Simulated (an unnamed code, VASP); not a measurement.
# SiC (wurtzite SiC, size series): VASP beside the unnamed code, part 2 of 2

Aim: how closely do two programs agree when they are given the same cell, functional and k mesh? The cell is taken from a series of runs on this material, whose earlier steps may have relaxed, scaled, displaced or heated it; both programs get it as it stands.

VASP 6.6.1 and the unnamed code.

So far. Step 3 (VASP: single point, PBE, pair 1): The run ends at a pressure of 4.16 GPa, with forces up to 0.23 eV/Å.

**5. VASP: single point, PBE, pair 2**

Level of this step: PBE; plane waves and PAW (Si, C) (VASP).

A single point takes one fixed geometry, so differences don't come from the geometry; what else differs is listed under the comparison. The cell compared in this pair holds 758.70 Å³, against 744.55 Å³ for the pair before.

Contents of INCAR:

```
SYSTEM = SiC
PREC = Accurate
ENCUT = 600
EDIFF = 1E-06
NELM = 120
ISMEAR = -1
SIGMA = 0.025
LREAL = Auto
ALGO = Normal
GGA = PE
NBANDS = 200
LORBIT = 11
LWAVE = .FALSE.
LCHARG = .FALSE.
ISIF = 2
LASPH = .TRUE.
GGA_COMPAT = .FALSE.
EFERMI = MIDGAP
NCORE = 2
```

Contents of POSCAR:

```
SiC
1.0
    9.3110800000      0.0000000000      0.0000000000
   -4.6555400000      8.0636300000      0.0000000000
    0.0000000000      0.0000000000     10.1051000000
Si C
36 36
Direct
    0.0000011111      0.0000022222      0.0008500000
    0.1111122222      0.2222244444      0.2508500000
    0.0000011111      0.0000022222      0.5008500000
    0.1111122222      0.2222244444      0.7508500000
    0.0000011111      0.3333355556      0.0008500000
    0.1111122222      0.5555577778      0.2508500000
    0.0000011111      0.3333355556      0.5008500000
    0.1111122222      0.5555577778      0.7508500000
    0.0000011111      0.6666688889      0.0008500000
    0.1111122222      0.8888911111      0.2508500000
    0.0000011111      0.6666688889      0.5008500000
    0.1111122222      0.8888911111      0.7508500000
    0.3333344444      0.0000022222      0.0008500000
    0.4444455556      0.2222244444      0.2508500000
    0.3333344444      0.0000022222      0.5008500000
    0.4444455556      0.2222244444      0.7508500000
    0.3333344444      0.3333355556      0.0008500000
    0.4444455556      0.5555577778      0.2508500000
    0.3333344444      0.3333355556      0.5008500000
    0.4444455556      0.5555577778      0.7508500000
    0.3333344444      0.6666688889      0.0008500000
    0.4444455556      0.8888911111      0.2508500000
    0.3333344444      0.6666688889      0.5008500000
    0.4444455556      0.8888911111      0.7508500000
    0.6666677778      0.0000022222      0.0008500000
    0.7777788889      0.2222244444      0.2508500000
    0.6666677778      0.0000022222      0.5008500000
    0.7777788889      0.2222244444      0.7508500000
    0.6666677778      0.3333355556      0.0008500000
    0.7777788889      0.5555577778      0.2508500000
    0.6666677778      0.3333355556      0.5008500000
    0.7777788889      0.5555577778      0.7508500000
    0.6666677778      0.6666688889      0.0008500000
    0.7777788889      0.8888911111      0.2508500000
    0.6666677778      0.6666688889      0.5008500000
    0.7777788889      0.8888911111      0.7508500000
    0.1111122222      0.2222244444      0.0616500000
    0.0000011111      0.0000022222      0.3116500000
    0.1111122222      0.2222244444      0.5616500000
    0.0000011111      0.0000022222      0.8116500000
    0.1111122222      0.5555577778      0.0616500000
    0.0000011111      0.3333355556      0.3116500000
    0.1111122222      0.5555577778      0.5616500000
    0.0000011111      0.3333355556      0.8116500000
    0.1111122222      0.8888911111      0.0616500000
    0.0000011111      0.6666688889      0.3116500000
    0.1111122222      0.8888911111      0.5616500000
    0.0000011111      0.6666688889      0.8116500000
    0.4444455556      0.2222244444      0.0616500000
    0.3333344444      0.0000022222      0.3116500000
    0.4444455556      0.2222244444      0.5616500000
    0.3333344444      0.0000022222      0.8116500000
    0.4444455556      0.5555577778      0.0616500000
    0.3333344444      0.3333355556      0.3116500000
    0.4444455556      0.5555577778      0.5616500000
    0.3333344444      0.3333355556      0.8116500000
    0.4444455556      0.8888911111      0.0616500000
    0.3333344444      0.6666688889      0.3116500000
    0.4444455556      0.8888911111      0.5616500000
    0.3333344444      0.6666688889      0.8116500000
    0.7777788889      0.2222244444      0.0616500000
    0.6666677778      0.0000022222      0.3116500000
    0.7777788889      0.2222244444      0.5616500000
    0.6666677778      0.0000022222      0.8116500000
    0.7777788889      0.5555577778      0.0616500000
    0.6666677778      0.3333355556      0.3116500000
    0.7777788889      0.5555577778      0.5616500000
    0.6666677778      0.3333355556      0.8116500000
    0.7777788889      0.8888911111      0.0616500000
    0.6666677778      0.6666688889      0.3116500000
    0.7777788889      0.8888911111      0.5616500000
    0.6666677778      0.6666688889      0.8116500000
```

Contents of KPOINTS:

```
Automatic mesh
0
Gamma
1 1 1
0 0 0
```

Potentials, in the order of the species: Si and C (PBE family, release 64).

The run is started by

```bash
$ mpirun -np 8 vasp_gam
```

What it wrote:

```text
[... set-up lines as in an earlier step ...]
 entering main loop
       N       E                     dE             d eps       ncg     rms          rms(c)
DAV:   1     0.177239094336E+04    0.17724E+04   -0.16383E+05   400   0.155E+03
DAV:   2    -0.396557255333E+03   -0.21689E+04   -0.20004E+04   496   0.288E+02
DAV:   3    -0.597361260670E+03   -0.20080E+03   -0.19848E+03   496   0.818E+01
DAV:   4    -0.602222510074E+03   -0.48612E+01   -0.48404E+01   488   0.138E+01
[...]
DAV:  12    -0.533106026984E+03   -0.16856E-04   -0.95497E-05   488   0.176E-02    0.157E-02
DAV:  13    -0.533106040389E+03   -0.13405E-04   -0.94047E-06   472   0.631E-03    0.118E-02
DAV:  14    -0.533106040093E+03    0.29604E-06   -0.11049E-07   312   0.795E-04
   1 F= -.53310604E+03 E0= -.53310604E+03  d E =-.280744E-19
```

From OUTCAR (step 5):

```text
 POSITION                                       TOTAL-FORCE (eV/Angst)
 -----------------------------------------------------------------------------------
     -0.00000      0.00002      0.00859         0.000000      0.000000     -0.000008
      0.00000      1.79194      2.53486         0.000000      0.000000     -0.000008
     -0.00000      0.00002      5.06114         0.000000     -0.000000     -0.000008
      0.00000      1.79194      7.58741        -0.000000      0.000000     -0.000008
     -1.55185      2.68789      0.00859         0.000000      0.000000     -0.000008
     -1.55185      4.47981      2.53486         0.000000      0.000000     -0.000008
     -1.55185      2.68789      5.06114         0.000000     -0.000000     -0.000008
     -1.55185      4.47981      7.58741         0.000000      0.000000     -0.000008
     -3.10369      5.37577      0.00859        -0.000000      0.000000     -0.000008
     -3.10369      7.16769      2.53486         0.000000      0.000000     -0.000008
     -3.10369      5.37577      5.06114         0.000000      0.000000     -0.000008
     -3.10369      7.16769      7.58741         0.000000      0.000000     -0.000008
      3.10369      0.00002      0.00859         0.000000      0.000000     -0.000008
      3.10369      1.79194      2.53486         0.000000      0.000000     -0.000008
[...]
-----------------------------------------------------------------------------------
    total drift:                                0.000000     -0.101666     -0.042524

  FREE ENERGIE OF THE ION-ELECTRON SYSTEM (eV)
  ---------------------------------------------------
  free  energy   TOTEN  =      -533.1060400927 eV

  energy  without entropy=     -533.1060400927  energy(sigma->0) =     -533.10604009
```

The run ends at a pressure of -0.19 GPa.

**6. The unnamed code: single point, PBE, pair 2**

The same cell, functional, mesh and smearing now go to the unnamed code, which takes its cutoff from its data sets.

The cell is taken from a series of runs on this material, whose earlier steps may have relaxed, scaled, displaced or heated it; both programs get it as it stands.

Contents of input.yaml:

```yaml
crystal:
  lattice:
    - [9.31108, 0.0, 0.0]
    - [-4.65554, 8.06363, 0.0]
    - [0.0, 0.0, 10.1051]
  atoms:
    - { symbol: Si, position: [1.0, 1.0, 0.00085] }
    - { symbol: C, position: [0.11111, 0.22222, 0.06165] }
    - { symbol: Si, position: [0.11111, 0.22222, 0.25085] }
    - { symbol: C, position: [1.0, 1.0, 0.31165] }
    - { symbol: Si, position: [1.0, 1.0, 0.50085] }
    - { symbol: C, position: [0.11111, 0.22222, 0.56165] }
    - { symbol: Si, position: [0.11111, 0.22222, 0.75085] }
    - { symbol: C, position: [1.0, 1.0, 0.81165] }
    - { symbol: Si, position: [1.0, 0.33333, 0.00085] }
    - { symbol: C, position: [0.11111, 0.55556, 0.06165] }
    - { symbol: Si, position: [0.11111, 0.55556, 0.25085] }
    - { symbol: C, position: [1.0, 0.33333, 0.31165] }
    - { symbol: Si, position: [1.0, 0.33333, 0.50085] }
    - { symbol: C, position: [0.11111, 0.55556, 0.56165] }
    - { symbol: Si, position: [0.11111, 0.55556, 0.75085] }
    - { symbol: C, position: [1.0, 0.33333, 0.81165] }
    - { symbol: Si, position: [1.0, 0.66667, 0.00085] }
    - { symbol: C, position: [0.11111, 0.88889, 0.06165] }
    - { symbol: Si, position: [0.11111, 0.88889, 0.25085] }
    - { symbol: C, position: [1.0, 0.66667, 0.31165] }
    - { symbol: Si, position: [1.0, 0.66667, 0.50085] }
    - { symbol: C, position: [0.11111, 0.88889, 0.56165] }
    - { symbol: Si, position: [0.11111, 0.88889, 0.75085] }
    - { symbol: C, position: [1.0, 0.66667, 0.81165] }
    - { symbol: Si, position: [0.33333, 1.0, 0.00085] }
    - { symbol: C, position: [0.44444, 0.22222, 0.06165] }
    - { symbol: Si, position: [0.44444, 0.22222, 0.25085] }
    - { symbol: C, position: [0.33333, 1.0, 0.31165] }
    - { symbol: Si, position: [0.33333, 1.0, 0.50085] }
    - { symbol: C, position: [0.44444, 0.22222, 0.56165] }
    - { symbol: Si, position: [0.44444, 0.22222, 0.75085] }
    - { symbol: C, position: [0.33333, 1.0, 0.81165] }
    - { symbol: Si, position: [0.33333, 0.33333, 0.00085] }
    - { symbol: C, position: [0.44444, 0.55556, 0.06165] }
    - { symbol: Si, position: [0.44444, 0.55556, 0.25085] }
    - { symbol: C, position: [0.33333, 0.33333, 0.31165] }
    - { symbol: Si, position: [0.33333, 0.33333, 0.50085] }
    - { symbol: C, position: [0.44444, 0.55556, 0.56165] }
    - { symbol: Si, position: [0.44444, 0.55556, 0.75085] }
    - { symbol: C, position: [0.33333, 0.33333, 0.81165] }
    - { symbol: Si, position: [0.33333, 0.66667, 0.00085] }
    - { symbol: C, position: [0.44444, 0.88889, 0.06165] }
    - { symbol: Si, position: [0.44444, 0.88889, 0.25085] }
    - { symbol: C, position: [0.33333, 0.66667, 0.31165] }
    - { symbol: Si, position: [0.33333, 0.66667, 0.50085] }
    - { symbol: C, position: [0.44444, 0.88889, 0.56165] }
    - { symbol: Si, position: [0.44444, 0.88889, 0.75085] }
    - { symbol: C, position: [0.33333, 0.66667, 0.81165] }
    - { symbol: Si, position: [0.66667, 1.0, 0.00085] }
    - { symbol: C, position: [0.77778, 0.22222, 0.06165] }
    - { symbol: Si, position: [0.77778, 0.22222, 0.25085] }
    - { symbol: C, position: [0.66667, 1.0, 0.31165] }
    - { symbol: Si, position: [0.66667, 1.0, 0.50085] }
    - { symbol: C, position: [0.77778, 0.22222, 0.56165] }
    - { symbol: Si, position: [0.77778, 0.22222, 0.75085] }
    - { symbol: C, position: [0.66667, 1.0, 0.81165] }
    - { symbol: Si, position: [0.66667, 0.33333, 0.00085] }
    - { symbol: C, position: [0.77778, 0.55556, 0.06165] }
    - { symbol: Si, position: [0.77778, 0.55556, 0.25085] }
    - { symbol: C, position: [0.66667, 0.33333, 0.31165] }
    - { symbol: Si, position: [0.66667, 0.33333, 0.50085] }
    - { symbol: C, position: [0.77778, 0.55556, 0.56165] }
    - { symbol: Si, position: [0.77778, 0.55556, 0.75085] }
    - { symbol: C, position: [0.66667, 0.33333, 0.81165] }
    - { symbol: Si, position: [0.66667, 0.66667, 0.00085] }
    - { symbol: C, position: [0.77778, 0.88889, 0.06165] }
    - { symbol: Si, position: [0.77778, 0.88889, 0.25085] }
    - { symbol: C, position: [0.66667, 0.66667, 0.31165] }
    - { symbol: Si, position: [0.66667, 0.66667, 0.50085] }
    - { symbol: C, position: [0.77778, 0.88889, 0.56165] }
    - { symbol: Si, position: [0.77778, 0.88889, 0.75085] }
    - { symbol: C, position: [0.66667, 0.66667, 0.81165] }
kpoints:
  mp_grid: { grid: [1, 1, 1] }
hamiltonian:
  xc: pbe
scf:
  occupations: { method: fermi_dirac, width: 0.025 }
output:
  forces: true
  stress: true
  populations: true
  dos:
    method: { smearing: { sigma: 0.15 } }
    de: 0.1
    projected: { site_lists: { C: [C], Si: [Si] } }
  eigenvalues: true
  write_density: true
  write_potential: true
  volumetric_format: npy
  elf: true
```

The run is started by

```bash
$ dft run input.yaml --threads 4 --pin off --max-ram 8192MiB --backend cpu --events-out ev --progress --plain --runs-dir out
```

What it wrote:

```text
[...]
SCF converged after 6 iterations
Free energy (F): -31928.623134 eV
[...]
Internal energy: -31928.623134 eV  (E = F + TS)
E sigma→0 (E₀):  -31928.623134 eV
Fermi energy:    10.632499 eV
[...]
--- Forces (eV/Å), atoms counted from 1 ---
  atom   1  Si     0.00000000    -0.00000000    -0.00000535
[...]
--- Band table (eV) ---
[...]
--- Löwdin populations: 72 sites ---
  site symbol       q [e]
     0     Si      2.9156
     1      C      5.0045
     2     Si      2.9156
     3      C      5.0045
     4     Si      2.9156
     5      C      5.0045
     6     Si      2.9156
     7      C      5.0045
[...]
68     Si      2.9156
    69      C      5.0045
    70     Si      2.9156
    71      C      5.0045
  spilling = 0.009982 (of n_electrons = 288.000000)
[key lines of the parts left out:]
P = ⅓ Tr σ = 0.0006 GPa (0.006 kbar)
```

It took 5.4 s on 4 threads of Arm Neoverse V1, shared host; peak memory 0.81 GiB.

**7. Differences**

What differs besides the data sets and the points named for the pairs above, as far as they apply: the unnamed code takes its cutoff from its data sets, VASP runs at 600 eV. Total energies have different zeros and are not compared.

Both answers:

```
              quantity  unnamed  VASP  difference
        pressure (GPa)    0.00  -0.19       +0.19
gap on the k mesh (eV)   2.330  2.328      +0.002
```

A gap on the mesh is an upper bound, since the band edges may lie between its points.

**8. Results**

| Quantity | Value |
| --- | --- |
| r.m.s. force difference (single point, PBE, pair 1) | 0.35 meV/Å |
| difference in gap on the k mesh (single point, PBE, pair 2) | 0.0019 eV |

**Reading.** The r.m.s. force difference is 0.35 meV/Å (single point, PBE, pair 1), within the 12 meV/Å picked in this series as the mark of a large difference. How closely two codes agree says nothing of how well the functional describes the real material.

[Lines on the potential files, build, host, timing and source positions are cut from VASP's logs without a mark.]

[Logs are printed without paths, hosts, clocks, repeated set-up lines and the standing remarks that a program may print on its own settings, such as how far it seeks lower states.]

[Hosts, paths, dates, database ids (printed as entryN), source tags and the programs' standing remarks are cut or masked in the printed files.]

[VASP runs that did not converge can be left out without a line of their own.]
